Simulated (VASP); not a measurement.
Level of theory: rev-vdW-DF2, VASP's PBE PAW potentials (set 64) (plane waves; VASP).

VASP ran on this input.

### POSCAR
```
PbTe
6.5142230
  0.0000000000   0.4999999956   0.4999999956
  0.4999999956   0.0000000000   0.4999999956
  0.4999999956   0.4999999956   0.0000000000
Te Pb
1 1
Cart
  0.4999999956   0.4999999956   0.4999999956
  0.0000000000   0.0000000000   0.0000000000
```

### KPOINTS
```
Automatic mesh
0
Gamma
8 8 8
0 0 0
```

**INCAR**
```
SYSTEM = PbTe
PREC = Accurate; ENCUT = 520; LREAL = .FALSE.
LASPH = .TRUE.
EDIFF = 1E-7; NELM = 100; ALGO = Normal
LMAXMIX = 4
ISMEAR = -5
GGA = MK; LUSE_VDW = .TRUE.; AGGAC = 0.0
PARAM1 = 0.1234568; PARAM2 = 0.7114; ZAB_VDW = -1.8867
ISIF = 2
LWAVE = .FALSE.; LCHARG = .TRUE.; LORBIT = 11
NEDOS = 601
```

POTCAR, in this order: Te Pb_d (PBE.64 set). Program: vasp_std.

What VASP printed:

**OUTCAR**
```
 ion  position               nearest neighbor table
   1  0.500  0.500  0.500-   2 3.26   2 3.26   2 3.26   2 3.26   2 3.26   2 3.26
   2  0.000  0.000  0.000-   1 3.26   1 3.26   1 3.26   1 3.26   1 3.26   1 3.26
  LATTYP: Found a face centered cubic cell.
 ALAT       =     6.5142229430
 Subroutine PRICEL returns:
 Original cell was already a primitive cell.
 Subroutine GETGRP returns: Found 48 space group operations
The static configuration has the point symmetry O_h .
The dynamic configuration has the point symmetry O_h .
 Subroutine INISYM returns: Found 48 space group operations
 Subroutine IBZKPT returns following result:
 Found     29 irreducible k-points:

 Following reciprocal coordinates:
            Coordinates               Weight
  0.000000  0.000000  0.000000      1.000000
  0.125000  0.000000  0.000000      8.000000
  0.250000  0.000000  0.000000      8.000000
  0.375000  0.000000  0.000000      8.000000
  0.500000  0.000000  0.000000      4.000000
  0.125000  0.125000  0.000000      6.000000
  0.250000  0.125000  0.000000     24.000000
  0.375000  0.125000  0.000000     24.000000
  0.500000  0.125000  0.000000     24.000000
 -0.375000  0.125000  0.000000     24.000000
 -0.250000  0.125000  0.000000     24.000000
 -0.125000  0.125000  0.000000     12.000000
  0.250000  0.250000  0.000000      6.000000
  0.375000  0.250000  0.000000     24.000000
  0.500000  0.250000  0.000000     24.000000
 -0.375000  0.250000  0.000000     24.000000
 -0.250000  0.250000  0.000000     12.000000
  0.375000  0.375000  0.000000      6.000000
  0.500000  0.375000  0.000000     24.000000
 -0.375000  0.375000  0.000000     12.000000
  0.500000  0.500000  0.000000      3.000000
  0.375000  0.250000  0.125000     24.000000
  0.500000  0.250000  0.125000     48.000000
 -0.375000  0.250000  0.125000     24.000000
  0.500000  0.375000  0.125000     24.000000
 -0.375000  0.375000  0.125000     48.000000
 -0.250000  0.375000  0.125000     24.000000
 -0.375000  0.500000  0.125000     12.000000
 -0.250000  0.500000  0.250000      6.000000
   k-points           NKPTS =     29   k-points in BZ     NKDIM =     29   number of bands    NBANDS=     14
   number of dos      NEDOS =    601   number of ions     NIONS =      2
   total plane-waves  NPLWV =  46656
   dimension x,y,z NGX =    36 NGY =   36 NGZ =   36
   dimension x,y,z NGXF=    72 NGYF=   72 NGZF=   72
   ions per type =               1   1
   PREC   = accura    normal or accurate (medium, high low for compatibility)
   ISTART =      0    job   : 0-new  1-cont  2-samecut
   ICHARG =      2    charge: 1-file 2-atom 10-const
   ISPIN  =      1    spin polarized calculation?
   LNONCOLLINEAR =      F non collinear calculations
   LSORBIT =      F    spin-orbit coupling
   INIWAV =      1    electr: 0-lowe 1-rand  2-diag
   ENCUT  =  520.0 eV  38.22 Ry    6.18 a.u.   8.56  8.56  8.56*2*pi/ulx,y,z
   NELM   =    100;   NELMIN=  2; NELMDL= -5     # of ELM steps
   EDIFF  = 0.1E-06   stopping-criterion for ELM
   LREAL  =      F    real-space projection
   NLSPLINE    = F    spline interpolate recip. space projectors
   LMAXMIX     =    4 max onsite mixed and CHGCAR
   VOSKOWN=      0    Vosko Wilk Nusair interpolation
   EDIFFG = 0.1E-05   stopping-criterion for IOM
   NSW    =      0    number of steps for IOM
   NBLOCK =      1;   KBLOCK =      1    inner block; outer block
   IBRION =     -1    ionic relax: 0-MD 1-quasi-New 2-CG
   NFREE  =      0    steps in history (QN), initial steepest desc. (CG)
   ISIF   =      2    stress and relaxation
   ISYM   =      2    0-nonsym 1-usesym 2-fastsym
   TEIN   =    0.0    initial temperature
   TEBEG  =    0.0;   TEEND  =   0.0 temperature during run
   SMASS  =  -3.00    Nose mass-parameter (am)
...
```

OSZICAR:
```
       N       E                     dE             d eps       ncg     rms          rms(c)
DAV:   1     0.158825244572E+03    0.15883E+03   -0.90932E+03   812   0.135E+03
DAV:   2     0.818730448144E+01   -0.15064E+03   -0.14831E+03   854   0.339E+02
DAV:   3    -0.288969312334E+01   -0.11077E+02   -0.11041E+02  1076   0.978E+01
DAV:   4    -0.316621796897E+01   -0.27652E+00   -0.27644E+00   948   0.190E+01
DAV:   5    -0.317695194229E+01   -0.10734E-01   -0.10734E-01  1158   0.330E+00    0.310E+00
DAV:   6    -0.303873898553E+01    0.13821E+00   -0.34422E-01  1096   0.448E+00    0.189E+00
DAV:   7    -0.303543649650E+01    0.33025E-02   -0.87921E-02   982   0.159E+00    0.882E-01
DAV:   8    -0.303714707148E+01   -0.17106E-02   -0.92513E-03   920   0.114E+00    0.122E-01
DAV:   9    -0.303705470224E+01    0.92369E-04   -0.13272E-03  1172   0.402E-01    0.448E-02
DAV:  10    -0.303708104248E+01   -0.26340E-04   -0.12936E-04   874   0.957E-02    0.233E-02
DAV:  11    -0.303708669214E+01   -0.56497E-05   -0.22375E-05  1018   0.355E-02    0.887E-03
DAV:  12    -0.303708681217E+01   -0.12003E-06   -0.15045E-06   968   0.154E-02    0.685E-03
DAV:  13    -0.303708662377E+01    0.18839E-06   -0.77870E-08   728   0.276E-03    0.304E-03
DAV:  14    -0.303708659997E+01    0.23803E-07   -0.28042E-07   628   0.494E-03
   1 F= -.30370866E+01 E0= -.30370866E+01  d E =0.000000E+00
```

### OUTCAR
```
------------------------ aborting loop because EDIFF is reached ----------------------------------------
  FORCE on cell =-STRESS in cart. coord.  units (eV):
  Direction    XX          YY          ZZ          XY          YZ          ZX
  --------------------------------------------------------------------------------------
  Total        0.0074791      0.0074791      0.0074791      0.0000000     -0.0000000      0.0000000
  in kB        0.1733937      0.1733937      0.1733937      0.0000000     -0.0000000      0.0000000
  external PRESSURE =       0.1733937 kB  Pullay stress =       0.0000000 kB
  volume of cell :       69.11
      direct lattice vectors                 reciprocal lattice vectors
     0.000000000  3.257111472  3.257111472    -0.153510251  0.153510251  0.153510251
     3.257111472  0.000000000  3.257111472     0.153510251 -0.153510251  0.153510251
     3.257111472  3.257111472  0.000000000     0.153510251  0.153510251 -0.153510251
  FREE ENERGIE OF THE ION-ELECTRON SYSTEM (eV)
  ---------------------------------------------------
  free  energy   TOTEN  =        -3.0370866000 eV

  energy  without entropy=       -3.0370866000  energy(sigma->0) =       -3.03708660

 total charge

# of ion       s       p       d       tot
------------------------------------------
    1        1.377   1.992   0.017   3.385
    2        1.452   0.572   9.829  11.853
--------------------------------------------------
tot          2.829   2.564   9.845  15.238
```
(Selected blocks of OUTCAR.)

The compound is PbTe in the rock salt structure. It was relaxed first.
